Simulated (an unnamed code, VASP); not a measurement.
**C ((8,8) graphene nanotube bundle): VASP beside the unnamed code**

Aim: how closely do two programs agree when they are given the same cell, functional and k mesh? Of the first pair: The structure shown is the start of the unnamed-code relaxation below; VASP solves that cell, so the two are compared at the walk's first step.

Calculated with the unnamed code; plane waves, with VASP 6.6.1 beside it; PBEsol.

## (1) The structure

The cell holds 191 atoms: 191 C. Its edges and angles: a = 14.150 Å, b = 14.150 Å, c = 14.760 Å, α = 90.0°, β = 90.0°, γ = 120.0°. It derives from C (graphene). As first built, before any earlier steps moved the atoms or strained the cell (in the runner's words): graphene sheet (a = 2.46 A) rolled into an (8,8) tube of diameter 10.85 A, 6 periods, hexagonal bundle with 3.3 A between walls; every coordinate displaced by a Gaussian of 0.05 A. The structure's axis is c. Nearest the centre at fractional (0.410, 0.059, 0.084): C31 at 1.41 Å, C33 at 1.42 Å, C1 at 1.42 Å, C30 at 2.45 Å, C190 at 2.45 Å, C34 at 2.45 Å, C2 at 2.45 Å, C32 at 2.46 Å.

## (2) the unnamed code: relaxation, PBEsol

The unnamed code runs on its default PAW (the set named soft_2) files.

The two programs are compared at the cell with which this relaxation starts, whose forces are those of its first step.

Contents of input.yaml:

```yaml
crystal:
  lattice:
    - [14.15015, 0.0, 0.0]
    - [-7.07508, 12.25439, 0.0]
    - [0.0, 0.0, 14.76]
  atoms:
    - { symbol: C, position: [0.42881, 0.1158, 0.00042] }
    - { symbol: C, position: [0.44379, 0.22244, 0.00038] }
    - { symbol: C, position: [0.43981, 0.27087, 0.08366] }
    - { symbol: C, position: [0.40935, 0.35211, 0.08371] }
    - { symbol: C, position: [0.38362, 0.38449, 0.00038] }
[... 7 atom lines left out ...]
    - { symbol: C, position: [0.77869, 0.22187, 0.16705] }
    - { symbol: C, position: [0.68735, 0.11513, 0.00033] }
    - { symbol: C, position: [0.64901, 0.05789, 0.08368] }
    - { symbol: C, position: [0.59134, 0.9425, 0.08366] }
    - { symbol: C, position: [0.57242, 0.88527, 0.00034] }
[... 10 atom lines left out ...]
    - { symbol: C, position: [0.17011, 0.73093, 0.08375] }
    - { symbol: C, position: [0.22243, 0.77935, 0.00045] }
    - { symbol: C, position: [0.31382, 0.88611, 0.1671] }
    - { symbol: C, position: [0.35223, 0.94326, 0.08376] }
    - { symbol: C, position: [0.4097, 0.05872, 0.25045] }
    - { symbol: C, position: [0.4287, 0.11589, 0.16707] }
    - { symbol: C, position: [0.44387, 0.22258, 0.16702] }
    - { symbol: C, position: [0.43993, 0.27097, 0.25035] }
    - { symbol: C, position: [0.40951, 0.35224, 0.2504] }
    - { symbol: C, position: [0.38375, 0.38462, 0.16707] }
[... 8 atom lines left out ...]
    - { symbol: C, position: [0.68724, 0.11513, 0.16699] }
    - { symbol: C, position: [0.64905, 0.05789, 0.25034] }
    - { symbol: C, position: [0.5915, 0.94255, 0.25033] }
    - { symbol: C, position: [0.57247, 0.88533, 0.167] }
[... 10 atom lines left out ...]
    - { symbol: C, position: [0.17, 0.73099, 0.25043] }
    - { symbol: C, position: [0.22235, 0.7794, 0.1671] }
    - { symbol: C, position: [0.3138, 0.88613, 0.33378] }
    - { symbol: C, position: [0.35205, 0.94337, 0.25045] }
    - { symbol: C, position: [0.40979, 0.05869, 0.41711] }
    - { symbol: C, position: [0.42866, 0.11595, 0.33381] }
    - { symbol: C, position: [0.44391, 0.22267, 0.33373] }
[... 26 atom lines left out ...]
    - { symbol: C, position: [0.22233, 0.77942, 0.33376] }
[... 34 atom lines left out ...]
    - { symbol: C, position: [0.40998, 0.05857, 0.75038] }
[... 29 atom lines left out ...]
    - { symbol: C, position: [0.31402, 0.88598, 0.83372] }
[... 1 atom line left out ...]
    - { symbol: C, position: [0.40989, 0.0586, 0.91707] }
    - { symbol: C, position: [0.42879, 0.1158, 0.83369] }
    - { symbol: C, position: [0.44373, 0.22238, 0.83365] }
    - { symbol: C, position: [0.43963, 0.27066, 0.91703] }
    - { symbol: C, position: [0.40916, 0.35184, 0.91707] }
[... 8 atom lines left out ...]
    - { symbol: C, position: [0.77875, 0.22184, 0.0004] }
[... 1 atom line left out ...]
    - { symbol: C, position: [0.64909, 0.05785, 0.91698] }
    - { symbol: C, position: [0.59137, 0.9425, 0.91699] }
[... 11 atom lines left out ...]
    - { symbol: C, position: [0.17006, 0.73097, 0.91709] }
[... 1 atom line left out ...]
    - { symbol: C, position: [0.314, 0.88602, 0.00044] }
    - { symbol: C, position: [0.35227, 0.94323, 0.91708] }
kpoints:
  mp_grid: { grid: [1, 1, 1] }
hamiltonian:
  xc: pbesol
scf:
  occupations: { method: gaussian, width: 0.05 }
output:
  forces: true
  eigenvalues: true
relax:
  f_tol: 0.05
  max_steps: 90
```

Started as:

```
> dft run input.yaml --threads 8 --pin off --max-ram 15872MiB --backend cpu --events-out ev --progress --plain --runs-dir out
```

Numbers of over 12 decimals in the logs are rounded to 6 here.

The program printed:

```text
Engine: dft, aarch64-unknown-linux-gnu
Pseudopotentials: kind: paw
Pseudopotential: C, paw, valence charge 4, recommended cutoff 420 eV (normal), C.paw
Functional definition: PBEsol
  exchange = pbesol_x
  correlation = pbesol_c
Crystal: 191 atoms, lattice volume = 2559.406 Å³
Basis set: ecut = 420 eV, 49963 PW (Γ), exchange–correlation on 192×192×200 points (8 copies of the dense FFT grid, shifted against one another)
Bands: 573, of which v1, the nominal top of the filled ones, is band 382 counted from 1 (381 counted from 0)
Symmetry: 1 space group operations
Space group: P1 (ITA 1), of the structure as read, at distance tolerance 1.4e-4 Å
k-points: 1
Non-local potential: C, projectors of the file, l = 0: 2, l = 1: 2, l = 2: 1
PAW form: soft (Blöchl's): semilocal exchange-correlation on the pseudo side does not see the compensation charge
PAW frozen core: C, regenerated for the run's functional, and the local potential with it (the file was generated under x = pbe(κ = 0.804, μ = 0.219515), c = pbe(β = 0.066725))
PAW one-centre angular grid: C, 110 points (default); XC on 64 Gauss nodes
Initial density: superposition of atomic densities (neutral atoms: chi_scale 0, normalization atom), corrected by the library's trained network
Initial wavefunctions: pseudopotential atomic-orbital guess
Functional: x = pbesol(κ = 0.804, μ = 0.123457), c = pbesol(β = 0.046)
SCF iter   1: F=—  HF=-47095.513557 eV  |F-HF|=—  |Δ(HF+E_count)|=         —  Δρ=6.10e-3  dr2=1.99e0  ethr=1.77e-3  ⟨swp⟩=8.0  Hψ=2891  notcnv=0  defer=143
preconditioner: auto → Resta (q_TF=auto, 2.230 Å⁻¹)  ε∞=2.8  [insulator: Δε(μ)=0.216 eV  Ē_g=15.092 eV  σ=0.050 eV  W_gap=1.00  n_scr=466 (ndim 8)  ℏωp=20.3 eV  f_vac=0.334  D(μ)=0.46/eV (n_scr^D=0)  ε∞_Penn≈2.8  vacuum switching on, ρ_ref=1.7e-2 e/Å³]
SCF iter   2: F=—  HF=-47097.208562 eV  |F-HF|=—  |Δ(HF+E_count)|=    1.70e0  Δρ=2.24e-2  dr2=4.71e1  ethr=2.60e-4  ⟨swp⟩=2.0  Hψ=776  notcnv=0  defer=180  recentre
SCF iter   3: F=—  HF=-47095.488453 eV  |F-HF|=—  |Δ(HF+E_count)|=    1.72e0  Δρ=5.40e-3  dr2=1.77e0  ethr=2.60e-4  ⟨swp⟩=4.0  Hψ=644  notcnv=0  defer=180
SCF iter   4: F=—  HF=-47095.414923 eV  |F-HF|=—  |Δ(HF+E_count)|=   7.35e-2  Δρ=4.53e-3  dr2=1.07e0  ethr=2.32e-4  ⟨swp⟩=1.0  Hψ=659  notcnv=0  defer=165
SCF iter   5: F=—  HF=-47095.378104 eV  |F-HF|=—  |Δ(HF+E_count)|=   3.68e-2  Δρ=3.31e-3  dr2=5.99e-1  ethr=1.40e-4  ⟨swp⟩=1.0  Hψ=394  notcnv=0  defer=165
SCF iter   6: F=—  HF=-47095.498408 eV  |F-HF|=—  |Δ(HF+E_count)|=   1.20e-1  Δρ=9.05e-3  dr2=6.49e0  ethr=7.84e-5  ⟨swp⟩=2.0  Hψ=539  notcnv=0  defer=165  recentre
SCF iter   7: F=—  HF=-47095.463650 eV  |F-HF|=—  |Δ(HF+E_count)|=   3.48e-2  Δρ=7.37e-3  dr2=3.61e0  ethr=7.84e-5  ⟨swp⟩=2.0  Hψ=398  notcnv=0  defer=165
SCF iter   8: F=—  HF=-47095.435789 eV  |F-HF|=—  |Δ(HF+E_count)|=   2.79e-2  Δρ=2.54e-3  dr2=4.43e-1  ethr=7.84e-5  ⟨swp⟩=2.0  Hψ=455  notcnv=0  defer=165
SCF iter   9: F=—  HF=-47095.412692 eV  |F-HF|=—  |Δ(HF+E_count)|=   2.31e-2  Δρ=1.89e-3  dr2=1.67e-1  ethr=5.79e-5  ⟨swp⟩=1.0  Hψ=659  notcnv=0  defer=179
SCF iter  10: F=—  HF=-47095.428176 eV  |F-HF|=—  |Δ(HF+E_count)|=   1.55e-2  Δρ=4.59e-3  dr2=1.10e0  ethr=2.18e-5  ⟨swp⟩=2.0  Hψ=449  notcnv=0  defer=179  recentre
SCF iter  11: F=—  HF=-47095.421348 eV  |F-HF|=—  |Δ(HF+E_count)|=   6.83e-3  Δρ=3.76e-3  dr2=6.37e-1  ethr=2.18e-5  ⟨swp⟩=2.0  Hψ=448  notcnv=0  defer=179
SCF iter  12: F=—  HF=-47095.411507 eV  |F-HF|=—  |Δ(HF+E_count)|=   9.84e-3  Δρ=2.12e-3  dr2=1.94e-1  ethr=2.18e-5  ⟨swp⟩=1.0  Hψ=390  notcnv=0  defer=179
SCF iter  13: F=—  HF=-47095.407729 eV  |F-HF|=—  |Δ(HF+E_count)|=   3.78e-3  Δρ=6.25e-4  dr2=2.35e-2  ethr=2.18e-5  ⟨swp⟩=1.0  Hψ=390  notcnv=0  defer=179
SCF iter  14: F=—  HF=-47095.408074 eV  |F-HF|=—  |Δ(HF+E_count)|=   3.45e-4  Δρ=1.57e-4  dr2=1.23e-3  ethr=3.07e-6  ⟨swp⟩=1.0  Hψ=573  notcnv=0  defer=179
SCF iter  15: F=—  HF=-47095.408054 eV  |F-HF|=—  |Δ(HF+E_count)|=   1.98e-5  Δρ=5.28e-5  dr2=1.35e-4  ethr=1.61e-7  ⟨swp⟩=2.0  Hψ=393  notcnv=0  defer=179
SCF iter  16: F=-47095.408007 eV  HF=-47095.408057 eV  |F-HF|=5.01e-5  |Δ(HF+E_count)|=   2.23e-6  Δρ=3.67e-5  dr2=6.22e-5  ethr=8.18e-9  ⟨swp⟩=26.0  Hψ=5054  notcnv=0
SCF 1 converged in 16 iterations: F = -47095.408007 eV  dr2 = 6.22e-5
  greatest PAW one-centre occupation: 0.673 electrons in one spin orbital (limit 2), on the C atom at site 2 (counted from 0), in its partial waves of l = 0
relax step   1: F+E_penalty+E_count = -47095.40800651 eV  Δ(F+E_penalty+E_count) = +0.000e0 eV  max|allowed force component| = 1.952e0 eV/Å  Δτ_max = 0.0000 Å  (16 SCF iters, dr2 threshold 6.25e-5 eV, accepted)
Initial density: handed on by an earlier stage of this run
Initial wavefunctions: those handed on with the density
iter 1 solved again at ethr=1.05e-4 eV; its pass at ethr=3.10e-3 eV (dr2=8.00e-1 eV) is discarded
[...]
- { symbol: C, position: [0.587666, 0.647226, 0.415730] }
    - { symbol: C, position: [0.612551, 0.614224, 0.332180] }
    - { symbol: C, position: [0.684103, 0.570881, 0.498317] }
    - { symbol: C, position: [0.727656, 0.559603, 0.414660] }
    - { symbol: C, position: [0.829458, 0.563179, 0.413958] }
    - { symbol: C, position: [0.884866, 0.577258, 0.330256] }
    - { symbol: C, position: [0.000823009, 0.624362, 0.496061] }
    - { symbol: C, position: [0.058380, 0.660615, 0.412233] }
    - { symbol: C, position: [0.169472, 0.743334, 0.411414] }
    - { symbol: C, position: [0.219444, 0.796337, 0.328041] }
    - { symbol: C, position: [0.318371, 0.890230, 0.495917] }
    - { symbol: C, position: [0.358913, 0.949783, 0.413333] }
    - { symbol: C, position: [0.418171, 0.058895, 0.584434] }
    - { symbol: C, position: [0.439347, 0.118993, 0.502507] }
    - { symbol: C, position: [0.454004, 0.225408, 0.504241] }
    - { symbol: C, position: [0.444966, 0.269318, 0.588345] }
    - { symbol: C, position: [0.410851, 0.347906, 0.588289] }
    - { symbol: C, position: [0.385066, 0.380512, 0.504657] }
    - { symbol: C, position: [0.314140, 0.424126, 0.504141] }
    - { symbol: C, position: [0.270339, 0.435557, 0.587377] }
    - { symbol: C, position: [0.171594, 0.438236, 0.586744] }
    - { symbol: C, position: [0.116523, 0.427969, 0.669774] }
    - { symbol: C, position: [0.00249451, 0.385044, 0.502613] }
    - { symbol: C, position: [0.944209, 0.352946, 0.585673] }
[...]
- { symbol: C, position: [0.828738, 0.560607, 0.914017] }
    - { symbol: C, position: [0.885191, 0.573845, 0.830637] }
    - { symbol: C, position: [-0.00121817, 0.621563, -0.00260903] }
    - { symbol: C, position: [0.057726, 0.651647, 0.913983] }
    - { symbol: C, position: [0.170201, 0.730760, 0.914015] }
    - { symbol: C, position: [0.224141, 0.774377, 0.829870] }
    - { symbol: C, position: [0.310781, 0.889341, -0.00392104] }
    - { symbol: C, position: [0.355640, 0.934762, 0.911281] }
```

Run time: 6.3 min. Hardware: 8 threads of Arm Neoverse V2, shared host; peak memory 3.8 GiB.

## (3) VASP: single point, PBEsol, start cell, pair 1

The same cell, functional, mesh and smearing now go to VASP, with its own data sets.

Lines of VASP's logs that name or quote its potential files are left out.

Contents of INCAR:

```
SYSTEM = C
PREC = Accurate
ENCUT = 520
EDIFF = 1E-06
NELM = 120
ISMEAR = 0
SIGMA = 0.05
LREAL = Auto
ALGO = Normal
GGA = PS
NBANDS = 515
LORBIT = 11
LWAVE = .FALSE.
LCHARG = .FALSE.
ISIF = 2
LASPH = .TRUE.
GGA_COMPAT = .FALSE.
EFERMI = MIDGAP
```

Contents of POSCAR:

```
C
1.0
   14.1501500000      0.0000000000      0.0000000000
   -7.0750800000     12.2543900000      0.0000000000
    0.0000000000      0.0000000000     14.7600000000
C
191
Direct
    0.4288094687      0.1158033978      0.0004200542
    0.4437903577      0.2224427328      0.0003794038
    0.4398115924      0.2708661957      0.0836585366
    0.4093532795      0.3521105498      0.0837127371
    0.3836215903      0.3844907825      0.0003794038
[... 7 atom lines left out ...]
    0.7786884715      0.2218715089      0.1670528455
    0.6873514622      0.1151260895      0.0003319783
    0.6490088479      0.0578894584      0.0836788618
    0.5913424598      0.9425030540      0.0836585366
    0.5724201343      0.8852664229      0.0003387534
[... 10 atom lines left out ...]
    0.1701103864      0.7309298953      0.0837533875
    0.2224349111      0.7793533583      0.0004471545
    0.3138184030      0.8861069380      0.1671002710
    0.3522332886      0.9432619657      0.0837601626
    0.4097031852      0.0587218132      0.2504471545
    0.4286988752      0.1158931616      0.1670731707
    0.4438738548      0.2225814586      0.1670189702
    0.4399282382      0.2709722801      0.2503523035
    0.4095104341      0.3522411152      0.2503997290
    0.3837504766      0.3846213479      0.1670731707
[... 8 atom lines left out ...]
    0.6872383892      0.1151260895      0.1669918699
    0.6490512503      0.0578894584      0.2503387534
    0.5915012150      0.9425520161      0.2503319783
    0.5724739769      0.8853317056      0.1669986450
[... 10 atom lines left out ...]
    0.1699976063      0.7309870177      0.2504268293
    0.2223533862      0.7794023203      0.1671002710
    0.3138023752      0.8861314190      0.3337804878
    0.3520460507      0.9433680501      0.2504471545
    0.4097928704      0.0586891718      0.4171070461
    0.4286567658      0.1159502839      0.3338075881
    0.4439116696      0.2226712223      0.3337330623
[... 26 atom lines left out ...]
    0.2223262113      0.7794186410      0.3337601626
[... 34 atom lines left out ...]
    0.4099790150      0.0585667667      0.7503794038
[... 29 atom lines left out ...]
    0.3140216686      0.8859763725      0.8337195122
[... 1 atom line left out ...]
    0.4098893298      0.0585994080      0.9170731707
    0.4287882675      0.1158033978      0.8336924119
    0.4437294480      0.2223774500      0.8336517615
    0.4396318504      0.2706621872      0.9170325203
    0.4091620973      0.3518412585      0.9170731707
[... 8 atom lines left out ...]
    0.7787498885      0.2218388675      0.0003997290
[... 1 atom line left out ...]
    0.6490873859      0.0578486567      0.9169783198
    0.5913707280      0.9425030540      0.9169918699
[... 11 atom lines left out ...]
    0.1700601166      0.7309706970      0.9170867209
[... 1 atom line left out ...]
    0.3139996671      0.8860171743      0.0004403794
    0.3522664373      0.9432293243      0.9170799458
```

Contents of KPOINTS:

```
Automatic mesh
0
Gamma
1 1 1
0 0 0
```

PAW data sets: C (PBE family, release 64).

Started as:

```
> export OMP_NUM_THREADS=3
> mpirun -np 1 vasp_gam
```

The program printed:

```text
[banner, memory and clock lines left out]
running    1 mpi-ranks, on    1 nodes
[...]
Offloading initialized ...    1 GPUs detected
[...]
|                                                                             |
|               ----> ADVICE to this user running VASP <----                  |
|                                                                             |
|     You enforced a specific xc type in the INCAR file but a different       |
|     [... a line on the potential file left out ...]
|     I HOPE YOU KNOW WHAT YOU ARE DOING!                                     |
|                                                                             |

 LDA part: xc-table for (Slater+PW92), standard interpolation
 POSCAR, INCAR and KPOINTS ok, starting setup
[...]
entering main loop
       N       E                     dE             d eps       ncg     rms          rms(c)
DAV:   1     0.723678901854E+04    0.72368E+04   -0.40450E+05  1046   0.140E+03
DAV:   2    -0.967451082168E+03   -0.82042E+04   -0.77680E+04  1556   0.339E+02
DAV:   3    -0.190519470156E+04   -0.93774E+03   -0.92464E+03  1212   0.119E+02
DAV:   4    -0.193811051228E+04   -0.32916E+02   -0.32779E+02  1276   0.248E+01
[...]
DAV:  26    -0.181979848007E+04   -0.22179E-04   -0.51583E-05  1076   0.518E-03    0.131E-02
DAV:  27    -0.181979848630E+04   -0.62335E-05   -0.15200E-06   812   0.169E-03    0.122E-02
DAV:  28    -0.181979848675E+04   -0.45295E-06   -0.17195E-06   732   0.111E-03
   1 F= -.18197985E+04 E0= -.18197772E+04  d E =-.426009E-01
```

Hardware: 1 × NVIDIA H100 80GB HBM3 (shared with other runs) with 1 MPI rank × 3 threads of AMD EPYC 7R13 (Zen 3), shared host.

Parts of OUTCAR (step 3):

```text
  FREE ENERGIE OF THE ION-ELECTRON SYSTEM (eV)
  ---------------------------------------------------
  free  energy   TOTEN  =     -1819.7984867541 eV

  energy  without entropy=    -1819.7558858456  energy(sigma->0) =    -1819.77718630
```

The run ends at a pressure of 0.65 GPa, with forces up to 2.1 eV/Å.

(Continued in part 2 of 2.)

[Lines on the potential files, build, host, timing and source positions are cut from VASP's logs without a mark.]

[Logs are printed without paths, hosts, clocks, repeated set-up lines and the standing remarks that a program may print on its own settings, such as how far it seeks lower states.]

[Hosts, paths, dates, database ids (printed as entryN), source tags and the programs' standing remarks are cut or masked in the printed files.]

[VASP runs that did not converge can be left out without a line of their own.]
